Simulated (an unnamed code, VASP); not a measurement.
# WO2: VASP beside the unnamed code

Aim: how closely do two programs agree when they are given the same cell, functional and k mesh? The cell is taken from a series of runs on this material, whose earlier steps may have relaxed, scaled, displaced or heated it; both programs get it as it stands.

Calculated with the unnamed code; plane waves, with VASP 6.6.1 beside it; LDA.

## (1) Set-up

The cell holds 3 atoms: 1 W and 2 O. Its edges and angles: a = 2.855 Å, b = 2.833 Å, c = 28.308 Å, α = 90.0°, β = 90.0°, γ = 120.2°. Vacuum lies along c.

As a file:

```xyz
3
Lattice="2.8546 0.0000 0.0000 -1.4273 2.4474 0.0000 0.0000 0.0000 28.3080" Properties=species:S:1:pos:R:3
W     0.0000    0.0000   10.0000
O     0.0000    1.6443   11.1910
O     1.4273    0.8030    8.8090
```

## (2) VASP: zone-centre phonons, LDA, pair 1

Second derivatives magnify differences that forces hide, and they need a tight electronic threshold.

Lines of VASP's logs that name or quote its potential files are left out.

The input, INCAR:

```
SYSTEM = WO2
PREC = Accurate
ENCUT = 600
EDIFF = 1E-08
NELM = 120
ISMEAR = 1
SIGMA = 0.2
LREAL = .FALSE.
ALGO = Normal
GGA = PW92
NBANDS = 15
LASPH = .TRUE.
LORBIT = 11
LWAVE = .FALSE.
LCHARG = .FALSE.
ISIF = 2
IBRION = 8
GGA_COMPAT = .FALSE.
NELMDL = -8
KPAR = 2
```

The input, POSCAR:

```
WO2
1.0
    2.8545574223      0.0000000000      0.0000000000
   -1.4272787112      2.4473980518      0.0000000000
    0.0000000000      0.0000000000     28.3080000000
W O
1 2
Direct
    0.0000000000      0.0000000000      0.3532570298
    0.3359380943      0.6718761886      0.3953298795
    0.6640619057      0.3281238114      0.3111841801
```

The input, KPOINTS:

```
Automatic mesh
0
Gamma
18 18 1
0 0 0
```

Potentials, in the order of the species: W and O (LDA family, release 64).

Launch:

```sh
> mpirun -np 2 vasp_std
```

Numbers of over 12 decimals in the logs are rounded to 6 here.

The program printed:

```text
[banner, memory and clock lines left out]
running    2 mpi-ranks, on    1 nodes
 distrk:  each k-point on    1 cores,    2 groups
 distr:  one band on    1 cores,    1 groups

 POSCAR found type information on POSCAR W O
 POSCAR found :  2 types and       3 ions
|                                                                             |
|               ----> ADVICE to this user running VASP <----                  |
|                                                                             |
|     You enforced a specific xc type in the INCAR file but a different       |
|     [... a line on the potential file left out ...]
|     I HOPE YOU KNOW WHAT YOU ARE DOING!                                     |
|                                                                             |

 LDA part: xc-table for (Slater(with rela. corr.)+PW92), standard interpolation
 POSCAR, INCAR and KPOINTS ok, starting setup
 FFT: planning ... GRIDC
 FFT: planning ... GRID_SOFT
 FFT: planning ... GRID
 WAVECAR not read
 entering main loop
       N       E                     dE             d eps       ncg     rms          rms(c)
DAV:   1     0.176851460480E+03    0.17685E+03   -0.70262E+03  2738   0.986E+02
DAV:   2    -0.123107911016E+02   -0.18916E+03   -0.17479E+03  4898   0.215E+02
DAV:   3    -0.346808971065E+02   -0.22370E+02   -0.22117E+02  3815   0.970E+01
DAV:   4    -0.350427866111E+02   -0.36189E+00   -0.35976E+00  3612   0.145E+01
DAV:   5    -0.350475281082E+02   -0.47415E-02   -0.47362E-02  3710   0.151E+00
DAV:   6    -0.350476160917E+02   -0.87983E-04   -0.87970E-04  3717   0.203E-01
DAV:   7    -0.350476185624E+02   -0.24707E-05   -0.24706E-05  3850   0.285E-02
DAV:   8    -0.350476186516E+02   -0.89136E-07   -0.89369E-07  3759   0.488E-03    0.397E+01
DAV:   9    -0.309367553830E+02    0.41109E+01   -0.17448E+01  3696   0.378E+01    0.133E+01
DAV:  10    -0.306951649921E+02    0.24159E+00   -0.38796E+00  3353   0.197E+01    0.134E+01
DAV:  11    -0.304237105215E+02    0.27145E+00   -0.64799E-01  3598   0.855E+00    0.401E+00
DAV:  12    -0.304123003156E+02    0.11410E-01   -0.62445E-02  3360   0.249E+00    0.928E-01
DAV:  13    -0.304123828903E+02   -0.82575E-04   -0.18584E-03  3934   0.358E-01    0.480E-01
DAV:  14    -0.304122967887E+02    0.86102E-04   -0.76645E-04  3010   0.228E-01    0.230E-01
[...]
DAV:  22    -0.304124099472E+02   -0.78916E-06   -0.90518E-09  3169   0.418E-04    0.895E-04
DAV:  23    -0.304124108594E+02   -0.91221E-06   -0.20577E-08  3082   0.555E-04    0.543E-04
DAV:  24    -0.304124114976E+02   -0.63817E-06   -0.22748E-08  3175   0.500E-04    0.220E-04
DAV:  25    -0.304124116228E+02   -0.12520E-06   -0.11096E-09  3017   0.161E-04    0.105E-04
DAV:  26    -0.304124116560E+02   -0.33212E-07   -0.32540E-10  2933   0.106E-04    0.966E-06
DAV:  27    -0.304124116818E+02   -0.25824E-07   -0.12975E-10  2492   0.775E-05    0.575E-05
DAV:  28    -0.304124116967E+02   -0.14916E-07   -0.16862E-11  2709   0.448E-05    0.479E-06
DAV:  29    -0.304124117017E+02   -0.49647E-08    0.25228E-11  2835   0.304E-05
   1 F= -.30412412E+02 E0= -.30412035E+02  d E =-.112930E-02
 Linear response reoptimize wavefunctions to high precision
DAV:   1    -0.304124117024E+02   -0.77353E-09    0.47968E-11  3122   0.150E-05
DAV:   2    -0.304124117025E+02   -0.18190E-10    0.52200E-11  2786   0.473E-06
 Linear response DOF=           6
 Linear response progress:
  Degree of freedom:   1/  6
       N       E                     dE             d eps       ncg     rms          rms(c)
RMM:   1    -0.109839663667E+00   -0.10984E+00   -0.85149E-02  6134   0.209E+00
RMM:   2    -0.104910690990E+00    0.49290E-02   -0.47926E-03  4299   0.493E-01    0.176E-01
RMM:   3    -0.104449572232E+00    0.46112E-03   -0.29358E-04  4271   0.978E-02    0.101E-01
RMM:   4    -0.104400710330E+00    0.48862E-04   -0.35157E-04  4291   0.116E-01    0.112E-02
RMM:   5    -0.104448598649E+00   -0.47888E-04   -0.38295E-06  4676   0.121E-02    0.332E-03
RMM:   6    -0.104460747843E+00   -0.12149E-04   -0.36952E-07  4645   0.371E-03    0.742E-04
RMM:   7    -0.104460617502E+00    0.13034E-06   -0.38139E-08  4774   0.987E-04    0.223E-04
RMM:   8    -0.104460730658E+00   -0.11316E-06    0.39549E-10  4849   0.230E-04    0.370E-05
RMM:   9    -0.104460685172E+00    0.45486E-07    0.36477E-08  4995   0.554E-05    0.126E-05
RMM:  10    -0.104460715692E+00   -0.30520E-07    0.16631E-08  4755   0.277E-05    0.233E-06
RMM:  11    -0.104460719999E+00   -0.43072E-08    0.99990E-09  4828   0.145E-05    0.810E-07
 first order change of Fermi-energy   0.42123E-02
 force on displaced ion       1 direction 1 : -13.860   0.000   0.000
 Linear response progress:
  Degree of freedom:   2/  6
       N       E                     dE             d eps       ncg     rms          rms(c)
RMM:   1    -0.110861498786E+00   -0.11086E+00   -0.92661E-02  6113   0.209E+00
RMM:   2    -0.105107105306E+00    0.57544E-02   -0.51096E-03  4302   0.498E-01    0.174E-01
RMM:   3    -0.104589197782E+00    0.51791E-03   -0.30460E-04  4263   0.100E-01    0.995E-02
RMM:   4    -0.104494375089E+00    0.94823E-04   -0.38587E-04  4314   0.120E-01    0.125E-02
RMM:   5    -0.104516598149E+00   -0.22223E-04   -0.51908E-06  4762   0.140E-02    0.768E-03
RMM:   6    -0.104553517921E+00   -0.36920E-04   -0.82108E-07  4555   0.619E-03    0.113E-03
[...]
RMM:   3    -0.158420451139E+00    0.19936E-02   -0.16809E-03  4624   0.236E-01    0.117E-01
RMM:   4    -0.157756679339E+00    0.66377E-03   -0.21240E-03  4702   0.306E-01    0.610E-02
RMM:   5    -0.157734429204E+00    0.22250E-04   -0.95215E-05  4778   0.555E-02    0.219E-02
RMM:   6    -0.157821419643E+00   -0.86990E-04   -0.15486E-05  4771   0.289E-02    0.446E-03
RMM:   7    -0.157814788718E+00    0.66309E-05   -0.15341E-06  4527   0.656E-03    0.297E-03
RMM:   8    -0.157808189135E+00    0.65996E-05   -0.12535E-05  5005   0.162E-02    0.177E-03
RMM:   9    -0.157809847265E+00   -0.16581E-05   -0.91359E-07  4801   0.340E-03    0.110E-03
RMM:  10    -0.157813167358E+00   -0.33201E-05   -0.14333E-06  5144   0.421E-03    0.515E-04
RMM:  11    -0.157813709266E+00   -0.54191E-06   -0.50041E-07  4996   0.201E-03    0.257E-04
RMM:  12    -0.157813982806E+00   -0.27354E-06   -0.10386E-06  5295   0.186E-03    0.116E-04
RMM:  13    -0.157813930637E+00    0.52169E-07   -0.89928E-07  5174   0.679E-04    0.720E-05
RMM:  14    -0.157813922630E+00    0.80068E-08   -0.13395E-06  5141   0.353E-04    0.366E-05
RMM:  15    -0.157813868137E+00    0.54494E-07   -0.53118E-07  5120   0.237E-04    0.145E-05
RMM:  16    -0.157813969143E+00   -0.10101E-06   -0.40614E-07  5006   0.141E-04    0.107E-05
RMM:  17    -0.157813929512E+00    0.39631E-07   -0.83659E-08  5054   0.104E-04    0.254E-06
RMM:  18    -0.157813921971E+00    0.75412E-08   -0.83917E-08  5064   0.424E-05    0.160E-06
 first order change of Fermi-energy  -0.66825E-02
 force on displaced ion       1 direction 3 :   0.000  -0.011 -36.446
 Linear response progress:
  Degree of freedom:   4/  6
       N       E                     dE             d eps       ncg     rms          rms(c)
RMM:   1    -0.350382265848E+00   -0.35038E+00    0.29859E-01 10189   0.434E+00
RMM:   2    -0.345092946370E+00    0.52893E-02   -0.72303E-03  7491   0.677E-01    0.272E-01
RMM:   3    -0.346223455089E+00   -0.11305E-02   -0.47043E-04  7180   0.145E-01    0.156E-01
RMM:   4    -0.347856212472E+00   -0.16328E-02   -0.31919E-04  6808   0.129E-01    0.170E-02
RMM:   5    -0.347729588020E+00    0.12662E-03   -0.14671E-05  8297   0.265E-02    0.396E-03
RMM:   6    -0.347677175231E+00    0.52413E-04   -0.99618E-07  7807   0.658E-03    0.141E-03
RMM:   7    -0.347670080303E+00    0.70949E-05   -0.84828E-08  8661   0.187E-03    0.759E-04
RMM:   8    -0.347669707783E+00    0.37252E-06   -0.34057E-08  8908   0.558E-04    0.233E-04
RMM:   9    -0.347669562983E+00    0.14480E-06    0.45394E-09  9029   0.191E-04    0.641E-05
RMM:  10    -0.347669497253E+00    0.65729E-07   -0.55377E-08  8683   0.649E-05    0.228E-05
RMM:  11    -0.347669522525E+00   -0.25272E-07   -0.15178E-08  8921   0.377E-05    0.567E-06
RMM:  12    -0.347669513109E+00    0.94162E-08   -0.18376E-08  8903   0.272E-05    0.202E-06
 first order change of Fermi-energy  -0.19134E-02
 force on displaced ion       2 direction 1 :  -9.035  -0.072  -0.074
 Linear response progress:
  Degree of freedom:   5/  6
       N       E                     dE             d eps       ncg     rms          rms(c)
RMM:   1    -0.350138479809E+00   -0.35014E+00    0.29348E-01  5705   0.434E+00
RMM:   2    -0.344522041175E+00    0.56164E-02   -0.74808E-03  4168   0.682E-01    0.267E-01
RMM:   3    -0.345678275613E+00   -0.11562E-02   -0.48512E-04  4000   0.146E-01    0.152E-01
RMM:   4    -0.347308259925E+00   -0.16300E-02   -0.30956E-04  3739   0.127E-01    0.171E-02
RMM:   5    -0.347197609189E+00    0.11065E-03   -0.14130E-05  4657   0.261E-02    0.559E-03
RMM:   6    -0.347146261119E+00    0.51348E-04   -0.15382E-06  4466   0.784E-03    0.171E-03
RMM:   7    -0.347131983199E+00    0.14278E-04   -0.97566E-08  4592   0.208E-03    0.838E-04
RMM:   8    -0.347130983682E+00    0.99952E-06   -0.12951E-08  4946   0.577E-04    0.291E-04
RMM:   9    -0.347130902339E+00    0.81343E-07    0.19003E-09  4914   0.254E-04    0.703E-05
RMM:  10    -0.347130705873E+00    0.19647E-06    0.92484E-09  4785   0.724E-05    0.228E-05
RMM:  11    -0.347130751791E+00   -0.45918E-07   -0.71722E-09  4940   0.333E-05    0.518E-06
RMM:  12    -0.347130747480E+00    0.43107E-08    0.24448E-09  4909   0.210E-05    0.174E-06
 first order change of Fermi-energy   0.11725E+00
 force on displaced ion       2 direction 2 :   0.000  -8.872   0.034
 Linear response progress:
  Degree of freedom:   6/  6
       N       E                     dE             d eps       ncg     rms          rms(c)
RMM:   1    -0.413485772965E+00   -0.41349E+00    0.25919E-01  5535   0.432E+00
RMM:   2    -0.400914862853E+00    0.12571E-01   -0.68012E-03  4166   0.728E-01    0.626E-01
RMM:   3    -0.401175306481E+00   -0.26044E-03   -0.16623E-03  4598   0.278E-01    0.361E-01
RMM:   4    -0.402274600376E+00   -0.10993E-02   -0.83339E-04  4201   0.190E-01    0.120E-01
RMM:   5    -0.402296602182E+00   -0.22002E-04   -0.26684E-04  4651   0.110E-01    0.332E-02
RMM:   6    -0.401912626625E+00    0.38398E-03   -0.73637E-05  4589   0.613E-02    0.665E-03
RMM:   7    -0.401886099686E+00    0.26527E-04   -0.24770E-06  4749   0.960E-03    0.216E-03
RMM:   8    -0.401863849493E+00    0.22250E-04   -0.52609E-07  4523   0.345E-03    0.123E-03
RMM:   9    -0.401819152611E+00    0.44697E-04   -0.16831E-06  4838   0.523E-03    0.725E-04
RMM:  10    -0.401794687602E+00    0.24465E-04   -0.11649E-06  5111   0.396E-03    0.304E-04
RMM:  11    -0.401790134132E+00    0.45535E-05   -0.17975E-07  5063   0.139E-03    0.204E-04
RMM:  12    -0.401785780229E+00    0.43539E-05   -0.77778E-08  5175   0.911E-04    0.882E-05
RMM:  13    -0.401783345104E+00    0.24351E-05   -0.56179E-08  5244   0.660E-04    0.427E-05
RMM:  14    -0.401782458312E+00    0.88679E-06   -0.11402E-07  5144   0.235E-04    0.241E-05
RMM:  15    -0.401781816867E+00    0.64145E-06   -0.36404E-08  5154   0.222E-04    0.119E-05
RMM:  16    -0.401781553766E+00    0.26310E-06   -0.42064E-08  5046   0.143E-04    0.602E-06
RMM:  17    -0.401781496800E+00    0.56965E-07   -0.17591E-08  5066   0.735E-05    0.349E-06
RMM:  18    -0.401781441357E+00    0.55443E-07    0.85713E-09  5098   0.677E-05    0.131E-06
RMM:  19    -0.401781424733E+00    0.16624E-07   -0.10572E-08  4892   0.374E-05    0.108E-06
RMM:  20    -0.401781411904E+00    0.12829E-07    0.56877E-09  4729   0.298E-05    0.544E-07
RMM:  21    -0.401781401965E+00    0.99384E-08    0.89241E-10  4719   0.274E-05    0.332E-07
 first order change of Fermi-energy  -0.30717E+01
 force on displaced ion       2 direction 3 :  -0.000   0.028 -21.261
 Linear response finished
```

Parts of OUTCAR (step 2):

```text
ion  position               nearest neighbor table
   1  0.000  0.000  0.353-   3 2.02   2 2.02   3 2.02   2 2.02   3 2.03   2 2.03
   2  0.336  0.672  0.395-   1 2.02   1 2.02   1 2.03
   3  0.664  0.328  0.311-   1 2.02   1 2.02   1 2.03

  LATTYP: Found a base centered orthorhombic cell.
 ALAT       =     2.8545574223
 B/A-ratio  =     1.7147302995
 C/A-ratio  =     9.9167737103

 Subroutine GETGRP returns: Found  4 space group operations
 (whereof  2 operations were pure point group operations)

The static configuration has the point symmetry C_1h.
 The point group associated with its full space group is C_2h.

 Found     91 irreducible k-points:

   k-points           NKPTS =     91   k-points in BZ     NKDIM =     91   number of bands    NBANDS=     15

   dimension x,y,z NGX =    24 NGY =   24 NGZ =  240
   dimension x,y,z NGXF=    48 NGYF=   48 NGZF=  480

   ENCUT  =  600.0 eV  44.10 Ry    6.64 a.u.   5.70  5.66 56.54*2*pi/ulx,y,z

   NELECT =      18.0000    total number of electrons

 k-points in reciprocal lattice and weights: Automatic mesh
   0.00000000  0.00000000  0.00000000       0.003
   0.05555556 -0.00000000  0.00000000       0.012
   0.11111111 -0.00000000  0.00000000       0.012
   0.16666667  0.00000000  0.00000000       0.012
   0.22222222 -0.00000000  0.00000000       0.012
   0.27777778 -0.00000000  0.00000000       0.012
   0.33333333 -0.00000000  0.00000000       0.012
   0.38888889 -0.00000000  0.00000000       0.012
   0.44444444 -0.00000000  0.00000000       0.012
[...]
0.11111111  0.44444444  0.00000000       0.006
   0.00000000  0.50000000  0.00000000       0.003

 average (electrostatic) potential at core
       1 -51.9399       2 -82.0608       3 -82.0608

  Total        0.7229894      0.7363348      0.2558714     -0.0000000     -0.0055463      0.0000000
  in kB        5.8571983      5.9653139      2.0729063     -0.0000000     -0.0449324      0.0000000
  external PRESSURE =       4.6318062 kB  Pullay stress =       0.0000000 kB

  energy-cutoff  :      600.00
  volume of cell :      197.77
      direct lattice vectors                 reciprocal lattice vectors
     2.854557422  0.000000000  0.000000000     0.350317003  0.204298602  0.000000000
    -1.427278711  2.447398052  0.000000000     0.000000000  0.408597204  0.000000000
     0.000000000  0.000000000 28.308000000     0.000000000  0.000000000  0.035325703

 POSITION                                       TOTAL-FORCE (eV/Angst)
 -----------------------------------------------------------------------------------
      0.00000      0.00000     10.00000         0.000000      0.000000      0.000000
     -0.00000      1.64435     11.19100         0.000000     -0.002640      0.144015
      1.42728      0.80305      8.80900        -0.000000      0.002640     -0.144015
 -----------------------------------------------------------------------------------
    total drift:                                0.000000     -0.000006      0.000007

 Eigenvectors and eigenvalues of the dynamical matrix
 ----------------------------------------------------

   1 f  =   19.282947 THz   121.158328 2PiTHz  643.209870 cm-1    79.747824 meV
             X         Y         Z           dx          dy          dz
      0.000000  0.000000 10.000000     0.000000    0.000000   -0.000000
     -0.000000  1.644348 11.190998    -0.000000    0.002082   -0.707104
      1.427279  0.803050  8.809002     0.000000   -0.002082    0.707104

   2 f  =   18.059667 THz   113.472237 2PiTHz  602.405663 cm-1    74.688750 meV
             X         Y         Z           dx          dy          dz
      0.000000  0.000000 10.000000     0.000000   -0.000297    0.385420
     -0.000000  1.644348 11.190998    -0.000000    0.001125   -0.652476
      1.427279  0.803050  8.809002    -0.000000    0.001125   -0.652476

   3 f  =   13.050048 THz    81.995868 2PiTHz  435.302736 cm-1    53.970636 meV
             X         Y         Z           dx          dy          dz
      0.000000  0.000000 10.000000     0.000000   -0.000000   -0.000000
     -0.000000  1.644348 11.190998    -0.707107    0.000000    0.000000
      1.427279  0.803050  8.809002     0.707107   -0.000000   -0.000000

   4 f  =   12.753061 THz    80.129843 2PiTHz  425.396314 cm-1    52.742397 meV
             X         Y         Z           dx          dy          dz
      0.000000  0.000000 10.000000    -0.000000   -0.000000    0.000000
     -0.000000  1.644348 11.190998    -0.000000   -0.707104   -0.002082
      1.427279  0.803050  8.809002     0.000000    0.707104    0.002082

   5 f  =   11.275949 THz    70.848877 2PiTHz  376.125173 cm-1    46.633557 meV
             X         Y         Z           dx          dy          dz
      0.000000  0.000000 10.000000     0.000000   -0.383989   -0.001064
     -0.000000  1.644348 11.190998    -0.000000    0.652897    0.000899
      1.427279  0.803050  8.809002    -0.000000    0.652897    0.000899

   6 f  =   11.141652 THz    70.005061 2PiTHz  371.645491 cm-1    46.078148 meV
             X         Y         Z           dx          dy          dz
      0.000000  0.000000 10.000000    -0.385256   -0.000000   -0.000000
     -0.000000  1.644348 11.190998     0.652525    0.000000    0.000000
      1.427279  0.803050  8.809002     0.652525    0.000000    0.000000

   7 f/i=    0.002677 THz     0.016820 2PiTHz    0.089297 cm-1     0.011071 meV
             X         Y         Z           dx          dy          dz
      0.000000  0.000000 10.000000     0.922810   -0.000000    0.000000
     -0.000000  1.644348 11.190998     0.272417   -0.000000    0.000000
      1.427279  0.803050  8.809002     0.272417   -0.000000    0.000000

   8 f/i=    0.009104 THz     0.057202 2PiTHz    0.303678 cm-1     0.037651 meV
             X         Y         Z           dx          dy          dz
      0.000000  0.000000 10.000000     0.000000   -0.190233   -0.902879
     -0.000000  1.644348 11.190998     0.000000   -0.056310   -0.266721
      1.427279  0.803050  8.809002     0.000000   -0.056310   -0.266721

   9 f/i=    0.014325 THz     0.090007 2PiTHz    0.477834 cm-1     0.059244 meV
             X         Y         Z           dx          dy          dz
      0.000000  0.000000 10.000000    -0.000000   -0.903528    0.190422
     -0.000000  1.644348 11.190998    -0.000000   -0.265618    0.055989
      1.427279  0.803050  8.809002    -0.000000   -0.265618    0.055989

 ELASTIC MODULI CONTR FROM IONIC RELAXATION (kBar)
 Direction    XX          YY          ZZ          XY          YZ          ZX
 --------------------------------------------------------------------------------
 XX        -519.9180     -6.8684   -384.8001      0.0000    235.9669     -0.0000
 YY          -6.8684   -524.5471   -380.5230      0.0000   -241.2870      0.0000
 ZZ        -384.8001   -380.5230   -553.5608      0.0000     -0.3171      0.0000
 XY           0.0000      0.0000      0.0000   -253.5963      0.0000    266.4151
 YZ         235.9669   -241.2870     -0.3171      0.0000   -220.9905      0.0000
 ZX          -0.0000      0.0000      0.0000    266.4151      0.0000   -279.8818
 --------------------------------------------------------------------------------
```

This run has no spin polarisation, so a moment on W, if there is one, isn't seen.

(Continued in part 2 of 2.)

[Lines on the potential files, build, host, timing and source positions are cut from VASP's logs without a mark.]

[Logs are printed without paths, hosts, clocks, repeated set-up lines and the standing remarks that a program may print on its own settings, such as how far it seeks lower states.]

[Hosts, paths, dates, database ids (printed as entryN), source tags and the programs' standing remarks are cut or masked in the printed files.]

[VASP runs that did not converge can be left out without a line of their own.]
